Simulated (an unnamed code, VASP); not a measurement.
# ZrPtSe2S2 (1T-PtSe2 under 1T-ZrS2, AB) in two plane-wave programs

Aim: how closely do two programs agree when they are given the same cell, functional and k mesh? The structure shown is the start of the unnamed-code relaxation below; VASP solves that cell, so the two are compared at the walk's first step.

Calculated with the unnamed code; plane waves, with VASP 6.6.1 beside it; PBE with D3(BJ).

**1. The starting structure**

The cell holds 6 atoms: 2 Se, 1 Pt, 2 S and 1 Zr. Its edges and angles: a = 3.715 Å, b = 3.715 Å, c = 40.737 Å, α = 90.0°, β = 90.0°, γ = 120.0°. Vacuum lies along c. The height across the vacuum is the one that the program set for its solve, not the one typed.

**2. The unnamed code: relaxation, PBE with D3(BJ)**

The unnamed code runs on its default PAW (the set named soft_2) files.

The two programs are compared at the cell with which this relaxation starts, whose forces are those of its first step.

input.yaml reads:

```yaml
crystal:
  lattice:
    - [3.715, 0.0, 0.0]
    - [-1.8575, 3.2172843751, 0.0]
    - [0.0, 0.0, 26.4685219257]
  atoms:
    - { symbol: Se, position: [0.6666666667, 0.3333333333, 0.3400265427] }
    - { symbol: Pt, position: [0.0, 0.0, 0.3828645561] }
    - { symbol: Se, position: [0.3333333333, 0.6666666667, 0.4257025695] }
    - { symbol: S, position: [0.0, 0.0, 0.5409337868] }
    - { symbol: Zr, position: [0.3333333333, 0.6666666667, 0.6004536221] }
    - { symbol: S, position: [0.6666666667, 0.3333333333, 0.6599734573] }
  periodic: [true, true, false]
kpoints:
  mp_grid: { grid: [12, 12, 1] }
hamiltonian:
  xc: pbe
  dispersion: d3bj
scf:
  occupations: { method: fermi_dirac, width: 0.05 }
  convergence: { dr2_threshold: 1.0e-09 }
relax:
  f_tol: 0.004
  max_steps: 90
  cell: {}
output:
  write_potential: true
  write_density: true
  volumetric_format: npy
```

Command:

```console
$ dft run input.yaml --threads 4 --pin off --max-ram 6144MiB --backend cpu --events-out ev --progress --plain --runs-dir out
```

Numbers of over 12 decimals in the logs are rounded to 6 here.

What it wrote:

```text
Warning: crystal.periodic: the lattice vector that does not repeat stood 0.000° off the slab's normal, 26.469 Å along it as the deck builds it. The run solves the slab on a vector along the normal, 40.737 Å long, with every atom where it was (on the deck's vector they left 18.00 Å outside them, and the widest stretch free of ions among them is 3.05 Å). A fractional position that the run reports is one of the run's ce [...]
Warning: relax.cell: scf.convergence.dr2_threshold = 1e-9 eV is looser than the 1.7590855932e-10 eV advised for a relaxation that steers and ends on the stress (1e-10 eV for each atom of the cell: 6, times the square of relax.cell.stress_2d_tol = 0.05 N/m over 18.5 Å (the atoms' height at the walk's start and 5 Å past either face), 2.707e-2 GPa, over a crystal's default 0.05). What an SCF threshold leaves in a stress goes as its square root, and in the free energy as the threshold itself, and one threshold admits the most on a small cell: [figures from the program's tests cut] Set scf.convergence.dr2_threshold to 1.7590855932e-10 eV or tighter. [rest of the remark cut]
crystal.periodic: the lattice vector that does not repeat stood 0.000° off the slab's normal, 26.469 Å along it as the deck builds it. The run solves the slab on a vector along the normal, 40.737 Å long, with every atom where it was (on the deck's vector they left 18.00 Å outside them, and the widest stretch free of ions among them is 3.05 Å). A fractional position that the run reports is one of the run's cell, which [...]
Engine: dft, aarch64-unknown-linux-gnu
Pseudopotentials: kind: paw
Pseudopotential: Se, paw, valence charge 16, recommended cutoff 420 eV (normal), Se.paw
Pseudopotential: Pt, paw, valence charge 18, recommended cutoff 420 eV (normal), Pt.paw
Pseudopotential: S, paw, valence charge 6, recommended cutoff 420 eV (normal), S.paw
Pseudopotential: Zr, paw, valence charge 12, recommended cutoff 420 eV (normal), Zr.paw
Functional definition: PBE
  parameter kappa = 0.804
  parameter beta = 0.066725
  exchange = pbe_x(kappa = kappa, mu = beta*pi^2/3)
  correlation = pbe_c(beta = beta)
[...]
SCF iter   9: F=-29456.903014 eV  HF=-29456.903014 eV  |F-HF|=4.95e-10  |Δ(HF+E_count)|=  7.39e-10  Δρ=1.19e-7  dr2=2.36e-10  ethr=1.35e-12  ⟨swp⟩=10.3  Hψ=5661  notcnv=0
SCF 7 converged in 9 iterations: F = -29456.903014 eV  dr2 = 2.36e-10
relax step   7: F+E_penalty+E_count = -29456.90301450 eV  Δ(F+E_penalty+E_count) = -2.510e-6 eV  max|allowed force component| = 3.415e-3 eV/Å  Δτ_max = 0.0020 Å  P = +0.001 N/m  Ω = 477.186 Å³  energy of the carried Pulay correction = +3.933e-4 eV  fix = [c, alpha, beta]  reactions: c +0.000 N/m  (9 SCF iters, accepted)
Initial wavefunctions: pseudopotential atomic-orbital guess (no wavefunctions were taken with the density)
iter 1 solved again at ethr=8.11e-8 eV; its pass at ethr=3.10e-3 eV (dr2=6.00e-5 eV) is discarded
SCF iter   1: F=—  HF=-29456.902428 eV  |F-HF|=—  |Δ(HF+E_count)|=         —  Δρ=1.49e-5  dr2=1.66e-7  ethr=8.11e-8  ⟨swp⟩=6.2  Hψ=9092  notcnv=0
SCF iter   2: F=—  HF=-29456.902630 eV  |F-HF|=—  |Δ(HF+E_count)|=   2.02e-4  Δρ=7.37e-6  dr2=3.86e-8  ethr=2.25e-10  ⟨swp⟩=3.9  Hψ=2316  notcnv=0
SCF iter   3: F=—  HF=-29456.902630 eV  |F-HF|=—  |Δ(HF+E_count)|=   4.14e-8  Δρ=1.36e-6  dr2=1.49e-8  ethr=5.21e-11  ⟨swp⟩=2.8  Hψ=1636  notcnv=0
SCF iter   4: F=—  HF=-29456.902630 eV  |F-HF|=—  |Δ(HF+E_count)|=   2.05e-9  Δρ=8.57e-7  dr2=2.43e-8  ethr=2.01e-11  ⟨swp⟩=2.9  Hψ=1412  notcnv=0
SCF iter   5: F=—  HF=-29456.902630 eV  |F-HF|=—  |Δ(HF+E_count)|=   1.29e-9  Δρ=3.99e-7  dr2=3.73e-9  ethr=2.01e-11  ⟨swp⟩=1.5  Hψ=916  notcnv=0
SCF iter   6: F=-29456.902630 eV  HF=-29456.902630 eV  |F-HF|=4.73e-10  |Δ(HF+E_count)|=  1.16e-10  Δρ=1.50e-7  dr2=1.78e-10  ethr=1.35e-12  ⟨swp⟩=13.2  Hψ=6596  notcnv=0
SCF 8 converged in 6 iterations: F = -29456.902630 eV  dr2 = 1.78e-10
relax step   8: F+E_penalty+E_count = -29456.90263012 eV  Δ(F+E_penalty+E_count) = +3.844e-4 eV  max|allowed force component| = 3.418e-3 eV/Å  Δτ_max = 0.0000 Å  P = +0.000 N/m  Ω = 477.186 Å³  fix = [c, alpha, beta]  reactions: c +0.000 N/m  stress off target by 2.80e-4 N/m on what of the cell is left free  SCF on the basis re-selected at this cell (its energy is not comparable with the rows above)  (6 SCF iters)
basis re-selected at this cell: Δ(F+E_penalty+E_count) = +3.844e-4 eV, ΔP = -0.001 N/m vs the last step (what re-selecting the basis moved, of the pressure what is left beyond the Pulay correction that the steps carried, after the strain that the cell walked since its last selection, with what the two solves' SCF thresholds leave and, on support functions, any second-order correction that the steps lacked; it is no m [...]
WARN: The output density's exchange-correlation potential varies sharply where the density is thin. Do not read a vacuum level from v_tot or v_xc, or from such a field of the output density. On a cell that repeats whose density bears no net charge and no dipole along the vacuum's axis use v_es (v_loc + v_h of the components); under efield.dipole_correction with no amplitude use v_es + v_field, which holds any externa [...]
SCF converged after 6 iterations
Free energy (F): -29456.902630 eV
Harris-Foulkes:  -29456.902630 eV  (|F-HF|=4.73e-10)
Internal energy: -29456.901720 eV  (E = F + TS)
E sigma→0 (E₀):  -29456.902175 eV
Entropy (-TS):   -0.000910 eV (-0.152 meV/atom)
Fermi energy:    -5.388821 eV
--- Per-component energies (eV) ---
  E_band       = -2336.001613
  E_kinetic    = 1420.773847
  E_local      = -300722.980783  (includes V_loc(G=0)·N_el)
  E_nonlocal   = -856.359775
  E_hartree    = 149315.402895
  E_xc         = -827.079468
  E_vxc        = -866.165273  (∫ρ·V_xc dr)
  E_paw        = -17431.483452  (= ΣΔE_a)
  E_vpaw       = 57.924508  (= ΣTr[D̂ρ^β])
  E_aug_tail   = -0.000940  (compensation charges beyond the density's cutoff)
  E_ewald      = 139646.804409
  E_disp       = -1.978454  (pairwise vdW)
  E_smearing   = -0.000910  (= −TS)
  E_closure    = -0.000000  (closes the sum)
  Σ components = -29456.902630   (vs F -29456.902630, Δ=0.00e0)
--- Forces (eV/Å), atoms counted from 1 ---
  atom   1  Se    -0.00000000     0.00000000    -0.00189574
  atom   2  Pt     0.00000000    -0.00000000     0.00341772
  atom   3  Se    -0.00000000    -0.00000000    -0.00165290
  atom   4  S      0.00000000     0.00000000     0.00089894
  atom   5  Zr     0.00000000     0.00000000    -0.00184265
  atom   6  S      0.00000000    -0.00000000     0.00107258
  max |Σ_I F_I| component: 2.05e-6 eV/Å
--- 2D stress c σ (N/m, compression-positive) ---
        0.000280      -0.000000       0.000000
       -0.000000       0.000280       0.000000
        0.000000       0.000000       0.000000
  P = ½ c Tr σ = 0.0003 N/m
--- Band table (eV; the first three rows and the last of 19) ---
  k-point 0: bands = ["-104.1999", "-58.4188", "-58.4188", "-58.3916", "-55.2392", "-53.1235", "-53.1235", "-53.0968", "-53.0968", "-53.0909", "-53.0909", "-53.0861", "-53.0601", "-53.0601", "-53.0482", "-33.3030", "-33.1507", "-33.1507", "-19.8485", "-18.8052", "-18.1054", "-17.6016", "-11.0971", "-10.8293", "-10.8293", "-10.0354", "-9.0329", "-9.0329", "-8.6296", "-8.6296", "-7.5093", "-6.9793", "-6.4257", "-6.4257", "-6.0229", "-5.6904", "-5.6904", "-4.6998", "-4.6998", "-3.7173", "-2.7350", "-2.7350", "-1.1509", "-1.1509", "-0.9526"]
  k-point 1: bands = ["-104.1999", "-58.4196", "-58.4190", "-58.3915", "-55.2380", "-53.1235", "-53.1234", "-53.0968", "-53.0968", "-53.0909", "-53.0908", "-53.0861", "-53.0602", "-53.0601", "-53.0482", "-33.2993", "-33.1682", "-33.1544", "-19.7712", "-18.7361", "-18.1035", "-17.6147", "-11.0243", "-10.8539", "-10.7845", "-9.9439", "-9.1781", "-8.9903", "-8.7369", "-8.6844", "-7.4084", "-7.1336", "-6.8805", "-6.6230", "-6.0295", "-5.6849", "-5.6507", "-4.6259", "-4.4570", "-3.6237", "-3.2200", "-2.8523", "-1.4993", "-1.1984", "-0.7221"]
  k-point 2: bands = ["-104.1998", "-58.4218", "-58.4196", "-58.3914", "-55.2346", "-53.1235", "-53.1233", "-53.0968", "-53.0967", "-53.0909", "-53.0907", "-53.0860", "-53.0602", "-53.0601", "-53.0481", "-33.2891", "-33.2158", "-33.1647", "-19.5489", "-18.5454", "-18.0979", "-17.6490", "-10.9435", "-10.7591", "-10.6676", "-9.7197", "-9.4082", "-9.1293", "-8.8869", "-8.7922", "-7.8668", "-7.6778", "-6.9834", "-6.9335", "-6.0057", "-5.7521", "-5.7104", "-4.6722", "-4.0495", "-3.9801", "-3.3166", "-3.0639", "-1.8247", "-1.2659", "-0.2691"]
  k-point 18: bands = ["-104.1996", "-58.4274", "-58.4274", "-58.3906", "-55.2186", "-53.1234", "-53.1230", "-53.0971", "-53.0963", "-53.0909", "-53.0904", "-53.0858", "-53.0604", "-53.0598", "-53.0478", "-33.3263", "-33.3260", "-33.2394", "-18.1629", "-18.1117", "-17.6802", "-17.5967", "-11.0691", "-10.7304", "-10.6884", "-9.6587", "-9.6347", "-9.5706", "-9.2420", "-9.1511", "-8.5640", "-8.2567", "-8.1502", "-7.9353", "-7.7877", "-6.7023", "-6.6524", "-4.0920", "-4.0062", "-3.8509", "-3.2194", "-3.1838", "-1.0843", "-1.0771", "0.4339"]
  the weakly bound empty levels are not read free of the cell's end (no_gap_told)
--- Relaxed structure (7 steps of the walk, 6 accepted, 1 SCFs on fresh bases) ---
  F+E_penalty+E_count = -29456.90263012 eV   max|allowed force component| = 3.418e-3 eV/Å   (the final SCF, on the basis selected at the relaxed cell)
  cell:  # Å, volume = 477.1864 Å³
    - [3.677765, 0.0, 0]
    - [-1.838882, 3.185038, 0]
    - [0, 0, 40.737044]
  atoms:
    - { symbol: Se, position: [0.666667, 0.333333, 0.216558] }
    - { symbol: Pt, position: [1.1819350173118096e-18, 0, 0.249491] }
    - { symbol: Se, position: [0.333333, 0.666667, 0.282258] }
    - { symbol: S, position: [4.1956037815997344e-18, 0, 0.354052] }
    - { symbol: Zr, position: [0.333333, 0.666667, 0.389452] }
    - { symbol: S, position: [0.666667, 0.333333, 0.424895] }
```

Run time: 2.1 min. Hardware: 4 threads of Arm Neoverse V2, shared host.

Reading the cycles: dr2 is the Hartree energy of the density residual (eV), the measure of convergence; HF is the Harris–Foulkes estimate of the energy, which meets the free energy F at convergence.

**3. VASP: single point, PBE with D3(BJ), start cell**

The same cell, functional, mesh and smearing now go to VASP, with its own data sets.

Lines of VASP's logs that name or quote its potential files are left out.

INCAR reads:

```
SYSTEM = ZrPtSe2S2
PREC = Accurate
ENCUT = 400
EDIFF = 1E-06
NELM = 120
ISMEAR = -1
SIGMA = 0.05
LREAL = .FALSE.
ALGO = Normal
GGA = PE
IVDW = 12
NBANDS = 29
LASPH = .TRUE.
LORBIT = 11
LWAVE = .FALSE.
LCHARG = .FALSE.
ISIF = 2
LDIPOL = .TRUE.
IDIPOL = 3
DIPOL = 0.5 0.5 0.319
LVHAR = .TRUE.
GGA_COMPAT = .FALSE.
EFERMI = MIDGAP
NELMDL = -8
KPAR = 2
```

POSCAR reads:

```
ZrPtSe2S2
1.0
    3.7150000000      0.0000000000      0.0000000000
   -1.8575000000      3.2172840000      0.0000000000
    0.0000000000      0.0000000000     40.7370440000
Se Pt S Zr
2 1 2 1
Direct
    0.6666666667      0.3333333333      0.2209291376
    0.3333333333      0.6666666667      0.2765963579
    0.0000000000      0.0000000000      0.2487627477
    0.0000000000      0.0000000000      0.3514667878
    0.6666666667      0.3333333333      0.4288117223
    0.3333333333      0.6666666667      0.3901392551
```

KPOINTS reads:

```
Automatic mesh
0
Gamma
12 12 1
0 0 0
```

Potentials, in the order of the species: Se, Pt, S and Zr_sv (PBE family, release 64).

Command:

```console
$ mpirun -np 2 vasp_std
```

What it wrote:

```text
[banner, memory and clock lines left out]
running    2 mpi-ranks, on    1 nodes
 distrk:  each k-point on    1 cores,    2 groups
 distr:  one band on    1 cores,    1 groups

 POSCAR found type information on POSCAR SePtS Zr
 POSCAR found :  4 types and       6 ions
 LDA part: xc-table for (Slater+PW92), standard interpolation
 POSCAR, INCAR and KPOINTS ok, starting setup
 FFT: planning ... GRIDC
 FFT: planning ... GRID_SOFT
 FFT: planning ... GRID
 WAVECAR not read
 entering main loop
       N       E                     dE             d eps       ncg     rms          rms(c)
DAV:   1     0.337218653498E+03    0.33722E+03   -0.15957E+04  1326   0.979E+02
DAV:   2     0.647757072940E+01   -0.33074E+03   -0.32236E+03  1580   0.229E+02
DAV:   3    -0.364195744519E+02   -0.42897E+02   -0.42255E+02  1594   0.825E+01
DAV:   4    -0.382648081680E+02   -0.18452E+01   -0.18326E+01  1722   0.163E+01
DAV:   5    -0.383270122371E+02   -0.62204E-01   -0.62111E-01  1597   0.210E+00
DAV:   6    -0.383283599288E+02   -0.13477E-02   -0.13472E-02  1607   0.382E-01
DAV:   7    -0.383284263692E+02   -0.66440E-04   -0.66432E-04  1741   0.635E-02
DAV:   8    -0.383284281754E+02   -0.18061E-05   -0.18060E-05  1487   0.124E-02    0.203E+01
DAV:   9    -0.352773559515E+02    0.30511E+01   -0.12951E+01  1187   0.223E+01    0.110E+01
DAV:  10    -0.352591536841E+02    0.18202E-01   -0.42327E+00  1519   0.116E+01    0.493E+00
DAV:  11    -0.350522348548E+02    0.20692E+00   -0.11130E+00  1419   0.696E+00    0.151E+00
DAV:  12    -0.350336462742E+02    0.18589E-01   -0.20334E-01  1477   0.245E+00    0.834E-01
DAV:  13    -0.350230057445E+02    0.10641E-01   -0.62314E-02  1354   0.149E+00    0.402E-01
DAV:  14    -0.350231830536E+02   -0.17731E-03   -0.11448E-02  1273   0.528E-01    0.252E-01
[...]
DAV:  23    -0.350233383086E+02   -0.27703E-04   -0.26591E-06  1049   0.652E-03    0.169E-03
DAV:  24    -0.350233456304E+02   -0.73218E-05   -0.23985E-07   771   0.225E-03    0.105E-03
DAV:  25    -0.350233554956E+02   -0.98652E-05   -0.22750E-07   806   0.134E-03    0.729E-04
DAV:  26    -0.350233615245E+02   -0.60289E-05   -0.11641E-07   751   0.121E-03    0.357E-04
DAV:  27    -0.350233635254E+02   -0.20009E-05   -0.62643E-08   734   0.740E-04    0.316E-04
DAV:  28    -0.350233662989E+02   -0.27736E-05   -0.37099E-08   701   0.631E-04    0.317E-04
DAV:  29    -0.350233676554E+02   -0.13564E-05   -0.30770E-08   706   0.444E-04    0.167E-04
DAV:  30    -0.350233680275E+02   -0.37209E-06   -0.71182E-09   656   0.241E-04
   1 F= -.36953384E+02 E0= -.36951229E+02  d E =-.430918E-02
```

(Part 1 of 2 ends here.)

[Lines on the potential files, build, host, timing and source positions are cut from VASP's logs without a mark.]

[Logs are printed without paths, hosts, clocks, repeated set-up lines and the standing remarks that a program may print on its own settings, such as how far it seeks lower states.]

[Hosts, paths, dates, database ids (printed as entryN), source tags and the programs' standing remarks are cut or masked in the printed files.]

[VASP runs that did not converge can be left out without a line of their own.]
